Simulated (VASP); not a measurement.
Level of theory: r2SCAN meta-GGA, VASP's PBE PAW potentials (set 64) (plane waves; VASP 6.6.1).

The input files of a VASP run:

File POSCAR:
```
Li2Se
1
    0.0000000000     2.9854506504     2.9854506504
    2.9854506504     0.0000000000     2.9854506504
    2.9854506504     2.9854506504     0.0000000000
Li Se
2 1
Direct
  0.2500000000   0.2500000000   0.2500000000
  0.7500000000   0.7500000000   0.7500000000
  0.0000000000   0.0000000000   0.0000000000
```

INCAR:
```
SYSTEM = Li2Se
PREC = Accurate
ENCUT = 520
EDIFF = 1E-7
NELM = 100
ALGO = Normal
LREAL = .FALSE.
LASPH = .TRUE.
ISMEAR = 0
SIGMA = 0.01
METAGGA = R2SCAN
LMIXTAU = .TRUE.
LMAXMIX = 4
LWAVE = .FALSE.
LCHARG = .FALSE.
LOPTICS = .TRUE.
LPEAD = .TRUE.
NBANDS = 30
NEDOS = 1001
CSHIFT = 0.1
```

File KPOINTS:
```
Automatic mesh
0
gamma
  8 8 8
```

POTCAR, in this order: Li_sv Se (PBE.64 set). Program: vasp_std.

The resulting files:

File OSZICAR:
```
       N       E                     dE             d eps       ncg     rms          rms(c)
DAV:   1     0.527762557281E+02    0.52776E+02   -0.45053E+03  1740   0.404E+02
DAV:   2    -0.175205742181E+02   -0.70297E+02   -0.66017E+02  2106   0.121E+02
DAV:   3    -0.250701504298E+02   -0.75496E+01   -0.74093E+01  3244   0.275E+01
DAV:   4    -0.251609252192E+02   -0.90775E-01   -0.90735E-01  2134   0.380E+00
DAV:   5    -0.251617279810E+02   -0.80276E-03   -0.80274E-03  2236   0.295E-01    0.307E+00
DAV:   6    -0.235029027307E+02    0.16588E+01   -0.44790E-01  2278   0.203E+00    0.226E+00
DAV:   7    -0.231721237266E+02    0.33078E+00   -0.16788E-01  2004   0.179E+00    0.581E-01
DAV:   8    -0.240900176838E+02   -0.91789E+00   -0.22235E-01  2158   0.173E+00    0.509E-01
DAV:   9    -0.237341159717E+02    0.35590E+00   -0.26850E-02  2062   0.730E-01    0.434E-01
DAV:  10    -0.233702918134E+02    0.36382E+00   -0.44540E-02  1830   0.805E-01    0.141E-01
DAV:  11    -0.234268706396E+02   -0.56579E-01   -0.70951E-02  1760   0.149E+00    0.104E-01
DAV:  12    -0.231390021981E+02    0.28787E+00   -0.10523E-01  1740   0.166E+00    0.167E-01
DAV:  13    -0.234336619982E+02   -0.29466E+00   -0.82089E-02  1740   0.150E+00    0.909E-02
DAV:  14    -0.234347172014E+02   -0.10552E-02   -0.29691E-03  2246   0.279E-01    0.267E-02
DAV:  15    -0.234347355511E+02   -0.18350E-04   -0.97271E-05  2096   0.537E-02    0.266E-02
DAV:  16    -0.234348111260E+02   -0.75575E-04   -0.74474E-06  2146   0.111E-02    0.239E-02
DAV:  17    -0.234350133534E+02   -0.20223E-03   -0.10092E-04  1842   0.515E-02    0.115E-02
DAV:  18    -0.234350393165E+02   -0.25963E-04   -0.27647E-05  1890   0.258E-02    0.126E-02
DAV:  19    -0.234350497817E+02   -0.10465E-04   -0.28543E-06  2010   0.859E-03    0.889E-03
DAV:  20    -0.234350549283E+02   -0.51466E-05   -0.15086E-06  1934   0.597E-03    0.482E-03
DAV:  21    -0.234350598475E+02   -0.49192E-05   -0.22164E-06  1892   0.820E-03    0.143E-03
DAV:  22    -0.234350626974E+02   -0.28498E-05   -0.10143E-06  2066   0.531E-03    0.926E-04
DAV:  23    -0.234350637242E+02   -0.10269E-05   -0.11033E-07  1964   0.183E-03    0.104E-03
DAV:  24    -0.234350635200E+02    0.20426E-06   -0.41384E-08  2142   0.103E-03    0.891E-04
DAV:  25    -0.234350636038E+02   -0.83813E-07   -0.10502E-07  1860   0.179E-03
   1 F= -.23435064E+02 E0= -.23435064E+02  d E =-.861504E-48
 imaginary and real dielectric function
```

### OUTCAR
```
------------------------ aborting loop because EDIFF is reached ----------------------------------------
  FORCE on cell =-STRESS in cart. coord.  units (eV):
  Direction    XX          YY          ZZ          XY          YZ          ZX
  --------------------------------------------------------------------------------------
  Total        0.0244960      0.0244960      0.0244960      0.0000000      0.0000000     -0.0000000
  in kB        0.7374743      0.7374743      0.7374743      0.0000000      0.0000000     -0.0000000
  external PRESSURE =       0.7374743 kB  Pullay stress =       0.0000000 kB
  volume of cell :       53.22
      direct lattice vectors                 reciprocal lattice vectors
     0.000000000  2.985450650  2.985450650    -0.167478903  0.167478903  0.167478903
     2.985450650  0.000000000  2.985450650     0.167478903 -0.167478903  0.167478903
     2.985450650  2.985450650  0.000000000     0.167478903  0.167478903 -0.167478903
 POSITION                                       TOTAL-FORCE (eV/Angst)
 -----------------------------------------------------------------------------------
      1.49273      1.49273      1.49273         0.000000      0.000000      0.000000
      4.47818      4.47818      4.47818        -0.000000     -0.000000     -0.000000
      0.00000      0.00000      0.00000        -0.000000      0.000000     -0.000000
 -----------------------------------------------------------------------------------
    total drift:                                0.000000     -0.000000      0.000000
  FREE ENERGIE OF THE ION-ELECTRON SYSTEM (eV)
  ---------------------------------------------------
  free  energy   TOTEN  =       -23.4350636038 eV

  energy  without entropy=      -23.4350636038  energy(sigma->0) =      -23.43506360

 plasma frequency squared (from intraband transitions) (eV^2)
  --------------------------------------------------------------------------------------
       0.000       0.000       0.000
       0.000       0.000       0.000
       0.000       0.000       0.000

 plasma frequency squared (from interband transitions, int dw w eps(2)(w)) (eV^2)
  --------------------------------------------------------------------------------------
     247.699       0.000       0.000      -0.000      -0.000       0.000
       0.000       0.000     247.699       0.000       0.000      -0.000
      -0.000      -0.000       0.000       0.000     247.699       0.000
```
(Selected blocks of OUTCAR.)

The compound is Li2Se in the antifluorite structure. It was relaxed first.
